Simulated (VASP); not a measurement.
These are PBE GGA, VASP's PBE PAW potentials (set 64) (plane waves; VASP 6.6.1) values and carry that method's errors.

VASP ran on this input.

**POSCAR**
```
Ga31P32
1.0
 11.0671092088   0.0000000000   0.0000000000
  0.0000000000  11.0671092088   0.0000000000
  0.0000000000   0.0000000000  11.0671092088
Ga P
31 32
Direct
  0.5000000000   0.0000000000   0.0000000000
  0.7500000000   0.2500000000   0.0000000000
  0.7500000000   0.0000000000   0.2500000000
  0.0000000000   0.0000000000   0.0000000000
  0.2500000000   0.2500000000   0.0000000000
  0.5000000000   0.5000000000   0.0000000000
  0.7500000000   0.7500000000   0.0000000000
  0.2500000000   0.0000000000   0.2500000000
  0.5000000000   0.2500000000   0.2500000000
  0.7500000000   0.5000000000   0.2500000000
  0.5000000000   0.0000000000   0.5000000000
  0.7500000000   0.2500000000   0.5000000000
  0.7500000000   0.0000000000   0.7500000000
  0.0000000000   0.5000000000   0.0000000000
  0.2500000000   0.7500000000   0.0000000000
  0.0000000000   0.2500000000   0.2500000000
  0.2500000000   0.5000000000   0.2500000000
  0.5000000000   0.7500000000   0.2500000000
  0.0000000000   0.0000000000   0.5000000000
  0.2500000000   0.2500000000   0.5000000000
  0.7500000000   0.7500000000   0.5000000000
  0.2500000000   0.0000000000   0.7500000000
  0.5000000000   0.2500000000   0.7500000000
  0.7500000000   0.5000000000   0.7500000000
  0.0000000000   0.7500000000   0.2500000000
  0.0000000000   0.5000000000   0.5000000000
  0.2500000000   0.7500000000   0.5000000000
  0.0000000000   0.2500000000   0.7500000000
  0.2500000000   0.5000000000   0.7500000000
  0.5000000000   0.7500000000   0.7500000000
  0.0000000000   0.7500000000   0.7500000000
  0.6250000000   0.1250000000   0.1250000000
  0.8750000000   0.3750000000   0.1250000000
  0.8750000000   0.1250000000   0.3750000000
  0.1250000000   0.1250000000   0.1250000000
  0.3750000000   0.3750000000   0.1250000000
  0.6250000000   0.6250000000   0.1250000000
  0.8750000000   0.8750000000   0.1250000000
  0.3750000000   0.1250000000   0.3750000000
  0.6254280000   0.3792870000   0.3786450000
  0.8750000000   0.6250000000   0.3750000000
  0.6250000000   0.1250000000   0.6250000000
  0.8750000000   0.3750000000   0.6250000000
  0.8750000000   0.1250000000   0.8750000000
  0.1250000000   0.6250000000   0.1250000000
  0.3750000000   0.8750000000   0.1250000000
  0.1250000000   0.3750000000   0.3750000000
  0.3759700000   0.6267510000   0.3753700000
  0.6250000000   0.8750000000   0.3750000000
  0.1250000000   0.1250000000   0.6250000000
  0.3761140000   0.3792970000   0.6265190000
  0.6245130000   0.6224720000   0.6285380000
  0.8750000000   0.8750000000   0.6250000000
  0.3750000000   0.1250000000   0.8750000000
  0.6250000000   0.3750000000   0.8750000000
  0.8750000000   0.6250000000   0.8750000000
  0.1250000000   0.8750000000   0.3750000000
  0.1250000000   0.6250000000   0.6250000000
  0.3750000000   0.8750000000   0.6250000000
  0.1250000000   0.3750000000   0.8750000000
  0.3750000000   0.6250000000   0.8750000000
  0.6250000000   0.8750000000   0.8750000000
  0.1250000000   0.8750000000   0.8750000000
```

**KPOINTS**
```
Automatic mesh
0
Gamma
1 1 1
0 0 0
```

**INCAR**
```
SYSTEM = Ga31P32
PREC = Normal
ENCUT = 400
EDIFF = 1E-5
NELM = 100
ALGO = Fast
LREAL = Auto
LASPH = .TRUE.
ISMEAR = 0
SIGMA = 0.05
GGA = PE
LMAXMIX = 4
LWAVE = .TRUE.
LCHARG = .FALSE.
NELMIN = 4
ISYM = 0
NELECT = 251.0
ISPIN = 2
NUPDOWN = 1
MAGMOM = 63*0.0159
LORBIT = 10
IBRION = 2
ISIF = 2
NSW = 60
EDIFFG = -0.03
```

POTCAR, in this order: Ga P (PBE.64 set). Program: vasp_gam.

Output of the run:

### OSZICAR
```
...
RMM:   4    -0.285967339537E+03   -0.24423E-04   -0.75683E-04   669   0.630E-02    0.490E-02
RMM:   5    -0.285967326466E+03    0.13071E-04   -0.20042E-04   638   0.301E-02    0.179E-02
RMM:   6    -0.285967333953E+03   -0.74873E-05   -0.66104E-05   572   0.161E-02
   3 F= -.28596733E+03 E0= -.28594969E+03  d E =-.869716E-01  mag=     1.0000
       N       E                     dE             d eps       ncg     rms          rms(c)
DAV:   1    -0.285967372127E+03   -0.45662E-04   -0.38848E-03   744   0.112E-01    0.380E-02
RMM:   2    -0.285967400608E+03   -0.28480E-04   -0.31666E-04   632   0.377E-02    0.114E-02
RMM:   3    -0.285967405744E+03   -0.51367E-05   -0.54347E-05   519   0.166E-02    0.885E-03
RMM:   4    -0.285967406045E+03   -0.30115E-06   -0.89971E-06   367   0.712E-03
   4 F= -.28596741E+03 E0= -.28594974E+03  d E =-.870437E-01  mag=     1.0000
       N       E                     dE             d eps       ncg     rms          rms(c)
DAV:   1    -0.285973610850E+03   -0.62051E-02   -0.15090E-01   656   0.708E-01    0.233E-01
RMM:   2    -0.285974492730E+03   -0.88188E-03   -0.10805E-02   632   0.229E-01    0.631E-02
RMM:   3    -0.285974679904E+03   -0.18717E-03   -0.20036E-03   659   0.100E-01    0.527E-02
RMM:   4    -0.285974692928E+03   -0.13023E-04   -0.31301E-04   668   0.421E-02    0.467E-02
RMM:   5    -0.285974677048E+03    0.15880E-04   -0.14452E-04   628   0.236E-02    0.149E-02
RMM:   6    -0.285974684213E+03   -0.71648E-05   -0.56093E-05   509   0.138E-02
   5 F= -.28597468E+03 E0= -.28595667E+03  d E =-.727817E-02  mag=     1.0000
       N       E                     dE             d eps       ncg     rms          rms(c)
DAV:   1    -0.285975315358E+03   -0.63831E-03   -0.30459E-01   688   0.101E+00    0.337E-01
RMM:   2    -0.285977128277E+03   -0.18129E-02   -0.22246E-02   632   0.328E-01    0.920E-02
RMM:   3    -0.285977535375E+03   -0.40710E-03   -0.42274E-03   662   0.144E-01    0.768E-02
RMM:   4    -0.285977564679E+03   -0.29304E-04   -0.64472E-04   667   0.605E-02    0.672E-02
RMM:   5    -0.285977536542E+03    0.28137E-04   -0.30993E-04   632   0.343E-02    0.224E-02
RMM:   6    -0.285977553091E+03   -0.16549E-04   -0.12224E-04   624   0.202E-02    0.169E-02
RMM:   7    -0.285977548303E+03    0.47885E-05   -0.20363E-05   396   0.936E-03
   6 F= -.28597755E+03 E0= -.28595909E+03  d E =-.101423E-01  mag=     1.0000
       N       E                     dE             d eps       ncg     rms          rms(c)
DAV:   1    -0.285980607337E+03   -0.30542E-02   -0.28418E-01   672   0.881E-01    0.241E-01
RMM:   2    -0.285982110368E+03   -0.15030E-02   -0.16587E-02   632   0.272E-01    0.617E-02
RMM:   3    -0.285982429720E+03   -0.31935E-03   -0.30964E-03   650   0.121E-01    0.683E-02
RMM:   4    -0.285982459851E+03   -0.30130E-04   -0.49546E-04   680   0.512E-02    0.639E-02
RMM:   5    -0.285982432983E+03    0.26867E-04   -0.10894E-04   626   0.242E-02    0.393E-02
RMM:   6    -0.285982438218E+03   -0.52349E-05   -0.15297E-04   614   0.193E-02    0.140E-02
RMM:   7    -0.285982435823E+03    0.23950E-05   -0.17436E-05   394   0.930E-03
   7 F= -.28598244E+03 E0= -.28596370E+03  d E =-.488752E-02  mag=     1.0000
       N       E                     dE             d eps       ncg     rms          rms(c)
DAV:   1    -0.285976996420E+03    0.54418E-02   -0.11549E+00   682   0.177E+00    0.491E-01
RMM:   2    -0.285983121681E+03   -0.61253E-02   -0.67510E-02   632   0.548E-01    0.124E-01
RMM:   3    -0.285984444570E+03   -0.13229E-02   -0.12724E-02   652   0.245E-01    0.138E-01
RMM:   4    -0.285984559391E+03   -0.11482E-03   -0.19586E-03   675   0.103E-01    0.128E-01
RMM:   5    -0.285984456943E+03    0.10245E-03   -0.43646E-04   643   0.487E-02    0.789E-02
RMM:   6    -0.285984475371E+03   -0.18429E-04   -0.55808E-04   638   0.373E-02    0.263E-02
RMM:   7    -0.285984467532E+03    0.78393E-05   -0.62746E-05   536   0.180E-02
   8 F= -.28598447E+03 E0= -.28596544E+03  d E =-.691923E-02  mag=     1.0000
       N       E                     dE             d eps       ncg     rms          rms(c)
DAV:   1    -0.285984290875E+03    0.18450E-03   -0.10072E-01   680   0.522E-01    0.143E-01
RMM:   2    -0.285984780077E+03   -0.48920E-03   -0.55289E-03   632   0.158E-01    0.378E-02
RMM:   3    -0.285984897915E+03   -0.11784E-03   -0.11093E-03   660   0.714E-02    0.369E-02
RMM:   4    -0.285984907318E+03   -0.94034E-05   -0.16131E-04   631   0.295E-02    0.320E-02
RMM:   5    -0.285984899113E+03    0.82054E-05   -0.37893E-05   457   0.141E-02
   9 F= -.28598490E+03 E0= -.28596592E+03  d E =-.735081E-02  mag=     1.0000
       N       E                     dE             d eps       ncg     rms          rms(c)
DAV:   1    -0.285987261106E+03   -0.23538E-02   -0.48027E-01   672   0.105E+00    0.272E-01
RMM:   2    -0.285989662260E+03   -0.24012E-02   -0.25760E-02   632   0.319E-01    0.720E-02
RMM:   3    -0.285990112664E+03   -0.45040E-03   -0.45404E-03   647   0.141E-01    0.774E-02
RMM:   4    -0.285990158939E+03   -0.46275E-04   -0.79141E-04   695   0.597E-02    0.746E-02
RMM:   5    -0.285990119546E+03    0.39394E-04   -0.13414E-04   589   0.260E-02    0.481E-02
RMM:   6    -0.285990117743E+03    0.18029E-05   -0.22781E-04   600   0.219E-02    0.160E-02
RMM:   7    -0.285990113468E+03    0.42748E-05   -0.23046E-05   418   0.105E-02
  10 F= -.28599011E+03 E0= -.28597104E+03  d E =-.521436E-02  mag=     1.0000
       N       E                     dE             d eps       ncg     rms          rms(c)
DAV:   1    -0.285989827504E+03    0.29024E-03   -0.14340E-01   704   0.571E-01    0.146E-01
RMM:   2    -0.285990562724E+03   -0.73522E-03   -0.78533E-03   632   0.175E-01    0.390E-02
RMM:   3    -0.285990702236E+03   -0.13951E-03   -0.14053E-03   651   0.775E-02    0.452E-02
RMM:   4    -0.285990714641E+03   -0.12405E-04   -0.22886E-04   643   0.327E-02    0.427E-02
RMM:   5    -0.285990703411E+03    0.11230E-04   -0.42470E-05   468   0.144E-02    0.295E-02
RMM:   6    -0.285990701718E+03    0.16937E-05   -0.76316E-05   526   0.125E-02
  11 F= -.28599070E+03 E0= -.28597161E+03  d E =-.580260E-02  mag=     1.0000
       N       E                     dE             d eps       ncg     rms          rms(c)
DAV:   1    -0.285990547797E+03    0.15561E-03   -0.34352E-01   660   0.924E-01    0.250E-01
RMM:   2    -0.285992249259E+03   -0.17015E-02   -0.18907E-02   632   0.283E-01    0.639E-02
RMM:   3    -0.285992572483E+03   -0.32322E-03   -0.33681E-03   638   0.126E-01    0.641E-02
RMM:   4    -0.285992612987E+03   -0.40504E-04   -0.63507E-04   700   0.550E-02    0.626E-02
RMM:   5    -0.285992582470E+03    0.30517E-04   -0.12589E-04   594   0.244E-02    0.295E-02
RMM:   6    -0.285992589054E+03   -0.65838E-05   -0.12468E-04   591   0.179E-02    0.144E-02
RMM:   7    -0.285992583948E+03    0.51061E-05   -0.17207E-05   398   0.876E-03
  12 F= -.28599258E+03 E0= -.28597342E+03  d E =-.188223E-02  mag=     1.0000
       N       E                     dE             d eps       ncg     rms          rms(c)
DAV:   1    -0.285992585483E+03    0.35709E-05   -0.92439E-04   736   0.477E-02    0.188E-02
RMM:   2    -0.285992587820E+03   -0.23367E-05   -0.47826E-05   454   0.141E-02    0.658E-03
RMM:   3    -0.285992589211E+03   -0.13906E-05   -0.12419E-05   359   0.694E-03    0.215E-03
RMM:   4    -0.285992589496E+03   -0.28570E-06   -0.23488E-06   315   0.329E-03
  13 F= -.28599259E+03 E0= -.28597342E+03  d E =-.188778E-02  mag=     1.0000
       N       E                     dE             d eps       ncg     rms          rms(c)
DAV:   1    -0.285992908328E+03   -0.31912E-03   -0.26697E-02   656   0.305E-01    0.103E-01
RMM:   2    -0.285993084453E+03   -0.17612E-03   -0.20222E-03   632   0.982E-02    0.292E-02
RMM:   3    -0.285993121583E+03   -0.37131E-04   -0.38129E-04   671   0.430E-02    0.216E-02
RMM:   4    -0.285993123127E+03   -0.15440E-05   -0.53284E-05   554   0.178E-02
  14 F= -.28599312E+03 E0= -.28597392E+03  d E =-.533631E-03  mag=     1.0000
```

### OUTCAR
```
------------------------ aborting loop because EDIFF is reached ----------------------------------------
  FORCE on cell =-STRESS in cart. coord.  units (eV):
  Direction    XX          YY          ZZ          XY          YZ          ZX
  --------------------------------------------------------------------------------------
  Total      -18.3384039    -18.3538774    -18.3459742      0.0632570      0.0611210     -0.2569756
  in kB      -21.6755203    -21.6938094    -21.6844681      0.0747682      0.0722435     -0.3037385
  external PRESSURE =     -21.6845993 kB  Pullay stress =       0.0000000 kB
  volume of cell :     1355.51
      direct lattice vectors                 reciprocal lattice vectors
    11.067109209  0.000000000  0.000000000     0.090357832  0.000000000  0.000000000
     0.000000000 11.067109209  0.000000000     0.000000000  0.090357832  0.000000000
     0.000000000  0.000000000 11.067109209     0.000000000  0.000000000  0.090357832
  FREE ENERGIE OF THE ION-ELECTRON SYSTEM (eV)
  ---------------------------------------------------
  free  energy   TOTEN  =      -285.9931231275 eV

  energy  without entropy=     -285.9547106925  energy(sigma->0) =     -285.97391691

 total charge

# of ion       s       p       d       tot
------------------------------------------
    1        1.056   1.195   0.144   2.396
    2        1.049   1.214   0.151   2.414
    3        1.049   1.215   0.151   2.415
    4        1.048   1.211   0.150   2.409
    5        1.049   1.215   0.151   2.414
    6        1.047   1.216   0.152   2.415
    7        1.049   1.213   0.150   2.412
    8        1.049   1.215   0.151   2.414
    9        1.052   1.201   0.147   2.400
   10        1.052   1.200   0.147   2.399
   11        1.047   1.217   0.152   2.416
   12        1.052   1.201   0.147   2.400
   13        1.049   1.214   0.151   2.413
   14        1.056   1.194   0.144   2.395
   15        1.049   1.213   0.150   2.412
   16        1.049   1.215   0.151   2.415
   17        1.052   1.201   0.147   2.399
   18        1.052   1.201   0.147   2.399
   19        1.056   1.196   0.144   2.397
   20        1.052   1.202   0.147   2.401
   21        1.052   1.201   0.147   2.399
   22        1.049   1.215   0.151   2.414
   23        1.052   1.201   0.147   2.399
   24        1.052   1.199   0.147   2.398
   25        1.049   1.214   0.151   2.414
   26        1.047   1.216   0.152   2.415
   27        1.052   1.200   0.147   2.398
   28        1.049   1.214   0.151   2.414
   29        1.052   1.200   0.147   2.398
   30        1.052   1.200   0.147   2.398
   31        1.049   1.213   0.150   2.413
   32        1.022   1.489   0.000   2.511
   33        1.022   1.489   0.000   2.511
   34        1.022   1.489   0.000   2.511
   35        1.018   1.499   0.000   2.517
   36        1.015   1.507   0.000   2.522
   37        1.015   1.506   0.000   2.522
   38        1.018   1.498   0.000   2.517
   39        1.015   1.507   0.000   2.522
   40        1.057   1.404   0.000   2.461
   41        1.015   1.506   0.000   2.522
   42        1.015   1.507   0.000   2.522
   43        1.015   1.506   0.000   2.521
   44        1.019   1.498   0.000   2.517
   45        1.023   1.488   0.000   2.510
   46        1.023   1.488   0.000   2.511
   47        1.015   1.507   0.000   2.522
   48        1.057   1.404   0.000   2.461
   49        1.015   1.506   0.000   2.522
   50        1.022   1.489   0.000   2.511
   51        1.057   1.404   0.000   2.461
   52        1.057   1.404   0.000   2.461
   53        1.023   1.488   0.000   2.511
   54        1.022   1.489   0.000   2.511
   55        1.015   1.506   0.000   2.521
   56        1.023   1.487   0.000   2.510
   57        1.023   1.488   0.000   2.511
   58        1.015   1.507   0.000   2.522
   59        1.015   1.506   0.000   2.522
   60        1.022   1.488   0.000   2.511
   61        1.015   1.506   0.000   2.521
   62        1.023   1.488   0.000   2.510
   63        1.019   1.498   0.000   2.517
--------------------------------------------------
tot         65.324  84.966   4.608 154.897

 magnetization (x)

# of ion       s       p       d       tot
------------------------------------------
    1       -0.001   0.005   0.002   0.006
    2       -0.000  -0.001   0.000  -0.001
    3       -0.000  -0.001   0.000  -0.001
    4       -0.000  -0.001   0.000  -0.001
    5       -0.000  -0.001   0.000  -0.001
    6        0.000  -0.001  -0.001  -0.002
    7       -0.000  -0.001   0.000  -0.001
    8       -0.000  -0.001   0.000  -0.001
    9       -0.001   0.002   0.002   0.004
   10       -0.001   0.002   0.003   0.004
   11        0.000  -0.001  -0.001  -0.002
   12       -0.001   0.002   0.002   0.004
   13       -0.000  -0.001   0.000  -0.001
   14       -0.001   0.005   0.002   0.006
   15       -0.000  -0.001   0.000  -0.001
   16       -0.000  -0.001   0.000  -0.001
   17       -0.001   0.002   0.002   0.003
   18       -0.001   0.002   0.002   0.004
...
```
(Selected blocks of OUTCAR.)

File CONTCAR:
```
Ga31P32
   1.00000000000000
    11.0671092087999998    0.0000000000000000    0.0000000000000000
     0.0000000000000000   11.0671092087999998    0.0000000000000000
     0.0000000000000000    0.0000000000000000   11.0671092087999998
  Ga              P
    31    32
Direct
     0.5001236287142293    0.0002397384727447    0.0001820134098640
     0.7496378723773048    0.2501538889222414    0.0001899771903688
     0.7496051717386667    0.9996939486024561    0.2508729423997307
     0.0001594049082774    0.0000045939310040    0.0000980683817673
     0.2506614177207891    0.2506790774423401    0.0005785152925119
     0.5001703901288305    0.5000324307623307    0.0002240256648838
     0.7495386951298956    0.7494532099110529    0.0004853369868318
     0.2507310376858953    0.0008531389263925    0.2506743470596449
     0.5006583898391741    0.2526711503798738    0.2527908089623496
     0.7473554556546843    0.4992328827873227    0.2527806140602102
     0.5001651391147091    0.0000489047675013    0.5002272260492791
     0.7473680695610740    0.2528476859875141    0.4993151389453080
     0.7493962642002642    0.0007176458483888    0.7494595526997281
     0.0000058386037549    0.4997031757796050    0.0001707017379055
     0.2504892726255769    0.7498225136254106    0.9999120789465179
     0.0006241044046584    0.2506653963486720    0.2507514045214931
     0.2525311581183732    0.5008639337808373    0.2525085409846213
     0.4992842151336175    0.7475247051902210    0.2526418590302448
     0.9999348339587373    0.0002356369934246    0.4998375255990627
     0.2525077252440572    0.2525560877098466    0.5008389875881114
     0.7475962335686795    0.7476486504166171    0.5008695270829799
     0.2508158875082559    0.9997444970167884    0.7494470845691917
     0.4992710376531758    0.2526025705981329    0.7475937882362382
     0.7473332941874702    0.5004971000083011    0.7476677736972254
     0.9994925628914675    0.7495366748409775    0.2507044886033431
     0.0001416771308581    0.5000864509751008    0.5001682670439310
     0.2524356565007440    0.7477328438846003    0.4992648259760352
     0.9998206341425814    0.2504589826394449    0.7494951795846080
     0.2525704990249314    0.4993681405719592    0.7475312597412946
     0.5006926743718657    0.7474768487599323    0.7478024342614821
     0.0003227855748920    0.7495179366588812    0.7493683205399443
     0.6255838736485647    0.1253096348188232    0.1258136559730053
     0.8747120621783318    0.3743322341154926    0.1256447899161280
     0.8746142681168957    0.1257036992142393    0.3744601870836050
     0.1251007078541632    0.1252732947134888    0.1250798114846697
     0.3753173863349377    0.3753606043113303    0.1257222741434002
     0.6248190176189281    0.6248714176423703    0.1256491095597038
     0.8749075365900303    0.8751294040427066    0.1252038081984059
     0.3753825162521971    0.1257375465249440    0.3755345058021564
     0.6207449050137114    0.3793652510187345    0.3792436998961722
     0.8745017999327150    0.6247769062932147    0.3754001241378224
     0.6247287198357515    0.1258405937357046    0.6247045076921321
     0.8746382804163573    0.3752601933395085    0.6248702526173451
     0.8750136367020452    0.1251481125339883    0.8750241920010312
     0.1251373486523431    0.6258672872268567    0.1253807705447193
     0.3743668727363715    0.8750333925132529    0.1255336399055671
     0.1256354889382691    0.3753879705853247    0.3753431225764404
     0.3787015467984616    0.6214808102103803    0.3788206929372195
     0.6248288410814092    0.8745643386288257    0.3753919642992818
     0.1253712040315850    0.1252754811088937    0.6256227068736903
     0.3787919694981733    0.3789161300598564    0.6212843985221468
     0.6214037792975603    0.6214813607999294    0.6215943133839493
     0.8747089994802409    0.8750790869463736    0.6257463576504200
     0.3743566071543002    0.1254652546349137    0.8748064806666798
     0.6249036885803418    0.3749383814568519    0.8749747144557518
     0.8747491337744318    0.6256902768035105    0.8747648386071410
     0.1252717287866382    0.8750387129137007    0.3741465515655533
     0.1255168931683861    0.6249812114207438    0.6247644645561478
     0.3753541194996279    0.8745884789186084    0.6248641753752713
     0.1254003287679459    0.3743054389574225    0.8747511102986473
     0.3751350393524376    0.6248352925545948    0.8748699288343559
     0.6257923811167518    0.8749520903592543    0.8748261594984631
     0.1250932913726074    0.8751466690562441    0.8747820760962652
```

The cell is charged, with a uniform compensating background. The supercell is sampled at Γ alone, which is coarse: total energies, pressure and levels can be off, energies of defects by several tenths of an eV.

The cell is a supercell with a defect, built from GaP (zinc blende): vac_Ga, charge +2. The smearing spreads its one unpaired electron over three nearly degenerate vacancy levels. The four P atoms around the vacancy thus stay almost equivalent, and a Jahn–Teller distortion, with whole occupations and a lower energy, may be missed.
